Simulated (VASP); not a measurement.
# Sn3Ge5Te8 (R-3m) in VASP: further runs

One crystal, Sn3Ge5Te8, is run at these levels: PBE; tasks: relaxation of cell and atoms.

All numbers are computed with VASP 6.6.1; they aren't measurements. Logs are shortened: lines on timing, memory, paths and dates and some standing lists are left out, and cuts for length are marked.

### Step 1. The crystal as given

It takes space group R-3m (No. 166, trigonal). Conventional cell: a = 8.651 Å, b = 8.651 Å, c = 21.192 Å, α = 90.00°, β = 90.00°, γ = 120.00°. Ge (site symmetry 2/m) is surrounded by 6 Te at 3.06 Å. Ge (site symmetry -3m) has 6 Te at 3.06 Å as nearest neighbours. Ge (site symmetry -3m) is surrounded by 6 Te at 3.06 Å. Sn (site symmetry 2/m) is surrounded by 6 Te at 3.06 Å. Te (site symmetry m) is surrounded by 4 Ge at 3.06 Å and 2 Sn at 3.06 Å. Te (site symmetry 3m) is surrounded by 3 Ge at 3.06 Å and 3 Sn at 3.06 Å.

The cell was built by a generator and needn't be a form met in nature.

### Step 2. Relaxation of cell and atoms, PBE

Input file INCAR:

```
ALGO     = Normal         # electronic algorithm
EDIFF    = 1E-6           # SCF threshold, eV
EDIFFG   = -0.01          # ionic threshold
ENCUT    = 600            # plane-wave cutoff, eV
GGA      = PE             # functional
IBRION   = 2              # ionic algorithm
ISIF     = 3              # what is computed and relaxed
ISMEAR   = 0              # smearing method
KPAR     = 4            
LASPH    = True           # aspherical terms in the spheres
LCHARG   = False          # write CHGCAR
LREAL    = False          # projectors in reciprocal space
LWAVE    = False          # write WAVECAR
NELM     = 80             # most SCF steps
NSW      = 90             # ionic steps
PREC     = Accurate       # precision mode
SIGMA    = 0.03           # smearing width, eV
```

Input file KPOINTS:

```
k-points
0
Gamma
  6 6 5
```

Input file POSCAR:

```
Sn3Ge5Te8
1.0
   -6.1175338000      6.1175338000      0.0000000000
   -6.1175338000      0.0000000000      6.1175338000
    0.0000000000      6.1175338000      6.1175338000
Ge Sn Te
5 3 8
Direct
    0.0000000000      0.0000000000      0.0000000000
    0.5000000000      0.0000000000      0.0000000000
    0.0000000000      0.5000000000      0.0000000000
    0.0000000000      0.0000000000      0.5000000000
    0.5000000000      0.5000000000      0.0000000000
    0.5000000000      0.0000000000      0.5000000000
    0.0000000000      0.5000000000      0.5000000000
    0.5000000000      0.5000000000      0.5000000000
    0.7500000000      0.7500000000      0.7500000000
    0.2500000000      0.7500000000      0.7500000000
    0.7500000000      0.2500000000      0.7500000000
    0.7500000000      0.7500000000      0.2500000000
    0.2500000000      0.2500000000      0.7500000000
    0.2500000000      0.7500000000      0.2500000000
    0.7500000000      0.2500000000      0.2500000000
    0.2500000000      0.2500000000      0.2500000000
```

Potentials or basis: VASP PAW PBE potentials, release 64 (Ge_d, Sn_d, Te).

Command:

```console
$ cat potpaw_PBE.64/Ge_d/POTCAR potpaw_PBE.64/Sn_d/POTCAR potpaw_PBE.64/Te/POTCAR > POTCAR
$ mpirun -np 4 vasp_std > vasp.out
```

OUTCAR:

```text
EDIFF = 1E-6
   EDIFFG = -0.01
   ENCUT = 600
   GGA = PE
   IBRION = 2
   ISIF = 3
   ISMEAR = 0
   LASPH = True
   LREAL = False
   NELM = 80
   NSW = 90
   PREC = Accurate

 ion  position               nearest neighbor table
   1  0.000  0.000  0.000-  10 3.06  11 3.06  12 3.06  13 3.06  14 3.06  15 3.06
   2  0.500  0.000  0.000-   9 3.06  11 3.06  12 3.06  13 3.06  14 3.06  16 3.06
   3  0.000  0.500  0.000-   9 3.06  10 3.06  12 3.06  13 3.06  15 3.06  16 3.06
   4  0.000  0.000  0.500-   9 3.06  10 3.06  11 3.06  14 3.06  15 3.06  16 3.06
   5  0.500  0.500  0.000-   9 3.06  10 3.06  11 3.06  14 3.06  15 3.06  16 3.06
   6  0.500  0.000  0.500-   9 3.06  10 3.06  12 3.06  13 3.06  15 3.06  16 3.06
[... 8 lines left out ...]
  15  0.750  0.250  0.250-   1 3.06   3 3.06   4 3.06   5 3.06   6 3.06   8 3.06
  16  0.250  0.250  0.250-   2 3.06   3 3.06   4 3.06   5 3.06   6 3.06   7 3.06

  LATTYP: Found a face centered cubic cell.
 ALAT       =    12.2350676000

  Lattice vectors:

 A1 = (  -6.1175338000,   6.1175338000,   0.0000000000)
 A2 = (  -6.1175338000,   0.0000000000,   6.1175338000)
 A3 = (   0.0000000000,   6.1175338000,   6.1175338000)

Analysis of symmetry for initial positions (statically):
=====================================================================
 Subroutine PRICEL returns:
 Original cell was already a primitive cell.

 Routine SETGRP: Setting up the symmetry group for a
 face centered cubic supercell.

 Subroutine GETGRP returns: Found 12 space group operations
 (whereof  4 operations were pure point group operations)
 out of a pool of 48 trial point group operations.

The static configuration has the point symmetry C_2h.
 The point group associated with its full space group is D_3d.

Analysis of symmetry for dynamics (positions and initial velocities):
=====================================================================
 Subroutine PRICEL returns:
 Original cell was already a primitive cell.

 Routine SETGRP: Setting up the symmetry group for a
 face centered cubic supercell.

 Subroutine GETGRP returns: Found 12 space group operations
 (whereof  4 operations were pure point group operations)
 out of a pool of 48 trial point group operations.

The dynamic configuration has the point symmetry C_2h.
 The point group associated with its full space group is D_3d.

 Subroutine INISYM returns: Found 12 space group operations
 (whereof  4 operations are pure point group operations),
 and found     1 'primitive' translations

----------------------------------------------------------------------------------------

                                     Primitive cell

  volume of cell :     457.8879

  direct lattice vectors                    reciprocal lattice vectors
    -6.117533800  6.117533800  0.000000000    -0.081732282  0.081732282 -0.081732282
    -6.117533800  0.000000000  6.117533800    -0.081732282 -0.081732282  0.081732282
     0.000000000  6.117533800  6.117533800     0.081732282  0.081732282  0.081732282

  length of vectors
     8.651499268  8.651499268  8.651499268     0.141564466  0.141564466  0.141564466

  position of ions in fractional coordinates (direct lattice)
     0.000000000  0.000000000  0.000000000
     0.500000000  0.000000000  0.000000000
     0.000000000  0.500000000  0.000000000
     0.000000000  0.000000000  0.500000000
     0.500000000  0.500000000  0.000000000
     0.500000000  0.000000000  0.500000000
[... 8 lines left out ...]
     0.750000000  0.250000000  0.250000000
     0.250000000  0.250000000  0.250000000

  ion indices of the primitive-cell ions
   primitive index   ion index
                 1           1
                 2           2
                 3           3
                 4           4
                 5           5
                 6           6
[... 8 lines left out ...]
                15          15
                16          16

----------------------------------------------------------------------------------------

 KPOINTS: k-points

Automatic generation of k-mesh.
 Grid dimensions read from file:
 generate k-points for:    6    6    5

 Generating k-lattice:

  Cartesian coordinates                     Fractional coordinates (reciprocal lattice)
    -0.013622047  0.013622047 -0.013622047     0.166666667  0.000000000  0.000000000
    -0.013622047 -0.013622047  0.013622047     0.000000000  0.166666667  0.000000000
     0.016346456  0.016346456  0.016346456     0.000000000  0.000000000  0.200000000

  Length of vectors
     0.023594078  0.023594078  0.028312893

  Shift w.r.t. Gamma in fractional coordinates (k-lattice)
     0.000000000  0.000000000  0.000000000

 -----------------------------------------------------------------------------
|                                                                             |
|           W    W    AA    RRRRR   N    N  II  N    N   GGGG   !!!           |
[... 46 lines left out ...]
   ISTART =      0    job   : 0-new  1-cont  2-samecut
   ICHARG =      2    charge: 1-file 2-atom 10-const
   ISPIN  =      1    spin polarized calculation?
   LNONCOLLINEAR =      F non collinear calculations
   LSORBIT =      F    spin-orbit coupling
   LASPH  =      T    aspherical Exc in radial PAW
   ENCUT  =  600.0 eV  44.10 Ry    6.64 a.u.  17.28 17.28 17.28*2*pi/ulx,y,z
   NELM   =     80;   NELMIN=  2; NELMDL= -5     # of ELM steps
   EDIFF  = 0.1E-05   stopping-criterion for ELM
   LREAL  =      F    real-space projection
   EDIFFG = -.1E-01   stopping-criterion for IOM
   NSW    =     90    number of steps for IOM
   IBRION =      2    ionic relax: 0-MD 1-quasi-New 2-CG
   NFREE  =      1    steps in history (QN), initial steepest desc. (CG)
   ISIF   =      3    stress and relaxation
   ISYM   =      2    0-nonsym 1-usesym 2-fastsym
   POTIM  = 0.5000    time-step for ionic-motion
   TEBEG  =    0.0;   TEEND  =   0.0 temperature during run
   PSTRESS=    0.0 pullay stress
   NELECT =     160.0000    total number of electrons
   NUPDOWN=      -1.0000    fix difference up-down
   EMIN   =  10.00;   EMAX   =-10.00  energy-range for DOS
   EFERMI =   0.00;   METHOD = LEGACY
   ISMEAR =     0;   SIGMA  =   0.03  broadening in eV -4-tet -1-fermi 0-gaus
   EFERMI_NEDOS =   21; number of points for ismear=-14 and -15
   IALGO  =     38    algorithm
   IMIX   =      4    mixing-type and parameters
     AMIX     =   0.40;   BMIX     =  1.00
     AMIX_MAG =   1.60;   BMIX_MAG =  1.00
  volume/ion in A,a.u.               =      28.62       193.12
  Fermi-wavevector in a.u.,A,eV,Ry     =   1.153086  2.179017 18.090413  1.329608
  Thomas-Fermi vector in A             =   2.289733
   LORBIT       =      0    0 simple, 1 ext, 2 COOP (PROOUT), +10 PAW based schemes
   GGA     = PE    functional components
   LHFCALC =     F    Hartree Fock is set to
   AEXX    =    0.0000 exact exchange contribution
   IVDW    =     0    specifies the selected vdW correction
   LEPSILON=     F    determine dielectric tensor
   LRPA    =     F    only Hartree local field effects (RPA)
 conjugate gradient relaxation of ions
 non-spin polarized calculation
 Gauss-broadening in eV      SIGMA  =   0.03
  energy-cutoff  :      600.00
  volume of cell :      457.89
 maximum number of plane-waves:     15353
 NGX is ok and might be reduce to    70
   NGX = 35   NGY = 35   NGZ = 35

--------------------------------------- Ionic step        1  -------------------------------------------

 number of electron     159.9999945 magnetization

 Free energy of the ion-electron system (eV)
  ---------------------------------------------------
  ext. energy  EPLUGINS =         0.00000000
  ---------------------------------------------------
  free energy    TOTEN  =       -61.23672767 eV

  energy without entropy =      -61.23629792  energy(sigma->0) =      -61.23651279

------------------------ aborting loop because EDIFF is reached ----------------------------------------

  FORCE on cell =-STRESS in cart. coord.  units (eV):
  Direction    XX          YY          ZZ          XY          YZ          ZX
  --------------------------------------------------------------------------------------
  -------------------------------------------------------------------------------------
  Total        3.7278388      3.7278388      3.7278388     -0.0540479     -0.0540479     -0.0540479
  in kB       13.0439335     13.0439335     13.0439335     -0.1891168     -0.1891168     -0.1891168
  external PRESSURE =      13.0439335 kB  Pullay stress =       0.0000000 kB
[... 285 lines left out ...]
  energy  without entropy=      -61.5633650787  energy(sigma->0) =      -61.56337404

--------------------------------------- Ionic step        7  -------------------------------------------

 number of electron     160.0000004 magnetization

 Free energy of the ion-electron system (eV)
  ---------------------------------------------------
  ext. energy  EPLUGINS =         0.00000000
  ---------------------------------------------------
  free energy    TOTEN  =       -61.56488729 eV

  energy without entropy =      -61.56485308  energy(sigma->0) =      -61.56487018

 E-fermi :   6.2796     XC(G=0):  -9.5774

 val. band max:        6.2328873773   @ k =   0.0000   0.0000   0.0000
 cond. band min:       6.3283744638   @ k =   0.0000   0.0000   0.0000
 fundamental gap:      0.0954870864
 Fermi energy:         6.2796005715

 k-point     1 :       0.0000    0.0000    0.0000
  band No.  band energies     occupation
      1     -19.0238      2.00000
      2     -19.0238      2.00000
      3     -19.0234      2.00000
      4     -19.0234      2.00000
      5     -19.0201      2.00000
      6     -19.0201      2.00000
[... 2269 lines left out ...]
     91       8.9327      0.00000
     92       8.9688      0.00000

 [... further k-points ...]

 [bands above 92 left out]

------------------------ aborting loop because EDIFF is reached ----------------------------------------

  FORCE on cell =-STRESS in cart. coord.  units (eV):
  Direction    XX          YY          ZZ          XY          YZ          ZX
  --------------------------------------------------------------------------------------
  -------------------------------------------------------------------------------------
  Total        0.0642073      0.0642073      0.0642073      0.0481987      0.0481987      0.0481987
  in kB        0.2197668      0.2197668      0.2197668      0.1649732      0.1649732      0.1649732
  external PRESSURE =       0.2197668 kB  Pullay stress =       0.0000000 kB
[... 31 lines left out ...]
  FREE ENERGIE OF THE ION-ELECTRON SYSTEM (eV)
  ---------------------------------------------------
  free  energy   TOTEN  =       -61.5648872878 eV

  energy  without entropy=      -61.5648530770  energy(sigma->0) =      -61.56487018

 reached required accuracy - stopping structural energy minimisation
```

It took 59 min on 4 MPI ranks of Intel Xeon 6975P-C (Granite Rapids), shared host; peak memory 2.4 GiB.

Results:

- Free energy: -61.5649 eV
- Relaxed volume: 29.26 Å³/atom
- Relaxed cell: a = 8.712 Å, b = 8.712 Å, c = 8.718 Å, α = 60.02°, β = 60.02°, γ = 60.00°
- Space group after relaxing (to 0.05 Å): R-3m (No. 166)
- Energy gained by relaxing: 20.5 meV/atom
- Ionic steps: 7
- Pressure after relaxing: 0.0 GPa
- Largest force after relaxing: 0.009 eV/Å
- Band gap on the k mesh: 0.10 eV, direct

Forces on the atoms (eV/Å):
```
Ge   0.000  0.000  0.000
Ge   0.000  0.000  0.000
Ge   0.000  0.000  0.000
Ge   0.000  0.000  0.000
Ge   0.000  0.000  0.000
Sn   0.000  0.000  0.000
Sn   0.000  0.000  0.000
Sn   0.000  0.000  0.000
Te   0.000 -0.006 -0.006
Te  -0.006  0.000 -0.006
Te  -0.006 -0.006  0.000
Te   0.004  0.004  0.004
Te  -0.004 -0.004 -0.004
Te   0.006  0.006  0.000
Te   0.006  0.000  0.006
Te   0.000  0.006  0.006
```

Step by step:
```
step  energy change (eV)  largest force (eV/Å)  pressure (GPa)  volume (Å³)
   1              0.0000                0.7719            1.30       457.89
   2             -0.1854                0.4976           -0.29       473.50
   3             -0.1980                0.3819           -1.05       481.10
   4             -0.2980                0.1722           -0.63       475.21
   5             -0.3267                0.0214           -0.19       470.14
   6             -0.3267                0.0298           -0.13       469.92
   7             -0.3282                0.0087            0.02       468.09
```

Final structure:
```cif
data_structure
_symmetry_space_group_name_H-M 'P 1'
_symmetry_Int_Tables_number 1
_cell_length_a 8.7123
_cell_length_b 8.7123
_cell_length_c 8.7183
_cell_angle_alpha 60.022
_cell_angle_beta 60.022
_cell_angle_gamma 60.000
_cell_volume 468.09
loop_
_atom_site_label
_atom_site_type_symbol
_atom_site_fract_x
_atom_site_fract_y
_atom_site_fract_z
_atom_site_occupancy
Ge1 Ge 0.00000 0.00000 0.00000 1
Ge2 Ge 0.50000 0.00000 0.00000 1
Ge3 Ge 0.00000 0.50000 0.00000 1
Ge4 Ge 0.00000 0.00000 0.50000 1
Ge5 Ge 0.50000 0.50000 0.00000 1
Sn1 Sn 0.50000 0.00000 0.50000 1
Sn2 Sn 0.00000 0.50000 0.50000 1
Sn3 Sn 0.50000 0.50000 0.50000 1
Te1 Te 0.75000 0.75000 0.76211 1
Te2 Te 0.23789 0.75000 0.76211 1
Te3 Te 0.75000 0.23789 0.76211 1
Te4 Te 0.75606 0.75606 0.23181 1
Te5 Te 0.24394 0.24394 0.76819 1
Te6 Te 0.25000 0.76211 0.23789 1
Te7 Te 0.76211 0.25000 0.23789 1
Te8 Te 0.25000 0.25000 0.23789 1
```

Caveat: spin-orbit coupling is left out, which moves the levels of the heavy elements; an odd mesh through Γ misses points on the zone boundary, where band edges often lie.

### Step 3. Relaxation of cell and atoms, PBE

This run uses another cell than the first one, of 29.26 Å³/atom, 1.022 times its volume.

Edit INCAR of step 2 so:

```diff
@@ -1,4 +1,4 @@
 ALGO     = Normal         # electronic algorithm
-EDIFF    = 1E-6           # SCF threshold, eV
-EDIFFG   = -0.01          # ionic threshold
+EDIFF    = 1E-7           # SCF threshold, eV
+EDIFFG   = -0.005         # ionic threshold
 ENCUT    = 600            # plane-wave cutoff, eV
```

KPOINTS is that of step 2.

Input file POSCAR:

```
Sn3Ge5Te8                               
1.0
   -6.1605554941      6.1605554941      0.0000000000
   -6.1605554941      0.0000000000      6.1605554941
    0.0041918530      6.1647473471      6.1647473471
  Ge              Sn              Te            
     5     3     8
Direct
     0.0000000000000000    0.0000000000000000    0.0000000000000000
     0.5000000000000000    0.0000000000000000    0.0000000000000000
     0.0000000000000000    0.5000000000000000    0.0000000000000000
     0.0000000000000000    0.0000000000000000    0.5000000000000000
     0.5000000000000000    0.5000000000000000    0.0000000000000000
     0.5000000000000000    0.0000000000000000    0.5000000000000000
     0.0000000000000000    0.5000000000000000    0.5000000000000000
     0.5000000000000000    0.5000000000000000    0.5000000000000000
     0.7500029023634801    0.7500029023634801    0.7621064658799450
     0.2378877293930952    0.7500029023634801    0.7621064658799450
     0.7500029023634801    0.2378877293930952    0.7621064658799450
     0.7560638461592103    0.7560638461592103    0.2318084615223692
     0.2439361538407897    0.2439361538407897    0.7681915384776309
     0.2499970976365202    0.7621122706069047    0.2378935341200549
     0.7621122706069047    0.2499970976365202    0.2378935341200549
     0.2499970976365202    0.2499970976365202    0.2378935341200549
```

Potentials or basis: VASP PAW PBE potentials, release 64 (Ge_d, Sn_d, Te).

Command:

```console
$ cat potpaw_PBE.64/Ge_d/POTCAR potpaw_PBE.64/Sn_d/POTCAR potpaw_PBE.64/Te/POTCAR > POTCAR
$ mpirun -np 4 vasp_std > vasp.out
```

It took 34 min on 4 MPI ranks of Intel Xeon 6975P-C (Granite Rapids), shared host; peak memory 2.4 GiB.

The run converged. Its results:

```yaml
Free_energy: -61.5657 eV
Relaxed_volume: 29.27 Å³/atom
Relaxed_cell: a = 8.711 Å, b = 8.711 Å, c = 8.723 Å, α = 60.05°, β = 60.05°, γ = 60.00°
Space_group_after_relaxing_to_0.05_Å: R-3m (No. 166)
Energy_gained_by_relaxing: 0.0 meV/atom
Ionic_steps: 4
Pressure_after_relaxing: 0.0 GPa
Band_gap_on_the_k_mesh: 0.10 eV, direct
```

Forces on the atoms (eV/Å):
```
Ge   0.000  0.000  0.000
Ge   0.000  0.000  0.000
Ge   0.000  0.000  0.000
Ge   0.000  0.000  0.000
Ge   0.000  0.000  0.000
Sn   0.000  0.000  0.000
Sn   0.000  0.000  0.000
Sn   0.000  0.000  0.000
Te   0.000 -0.002 -0.002
Te  -0.002  0.000 -0.002
Te  -0.002 -0.002  0.000
Te   0.001  0.001  0.001
Te  -0.001 -0.001 -0.001
Te   0.002  0.002  0.000
Te   0.002  0.000  0.002
Te   0.000  0.002  0.002
```

Step by step:
```
step  energy change (eV)  largest force (eV/Å)  pressure (GPa)  volume (Å³)
   1              0.0000                0.0087            0.02       468.09
   2             -0.0001                0.0063           -0.01       468.36
   3             -0.0001                0.0052           -0.02       468.49
   4             -0.0001                0.0026            0.00       468.34
```

Final structure:
```
Ge Sn Te
1.0
    -6.15942    6.15942    0.00000
    -6.15942    0.00000    6.15942
     0.00867    6.16809    6.16809
Ge Sn Te
5 3 8
Cartesian
  -6.1594 6.1594 0.0000
  -3.0797 3.0797 0.0000
  -9.2391 6.1594 3.0797
  -6.1551 9.2435 3.0840
  -6.1594 3.0797 3.0797
  -3.0754 6.1638 3.0840
  -9.2348 9.2435 6.1638
  -6.1551 6.1638 6.1638
  -9.2325 9.3196 9.3196
  -6.0790 6.1661 9.3196
  -6.0790 9.3196 6.1661
  -9.3114 6.0872 6.0872
  -2.9988 6.2403 6.2403
  -6.2312 3.0079 6.1615
  -6.2312 6.1615 3.0079
  -3.0777 3.0079 3.0079
```

Levels at points of the mesh, in eV from the valence-band top:
```csv
k point,band 76,band 77,band 78,band 79,band 80,band 81,band 82,band 83,band 84,band 85
"(0.00, 0.00, 0.00)",-1.49,-0.61,-0.03,0.00,0.00,0.10,0.10,0.10,0.22,0.26
"(0.50, 0.00, 0.00)",-1.79,-1.77,-1.76,-1.08,-0.83,1.48,1.49,1.57,1.59,1.64
"(0.50, 0.50, 0.00)",-1.02,-1.01,-0.99,-0.73,-0.63,0.64,0.77,0.81,0.83,0.94
```

Caveat: spin-orbit coupling is left out, which moves the levels of the heavy elements; an odd mesh through Γ misses points on the zone boundary, where band edges often lie.
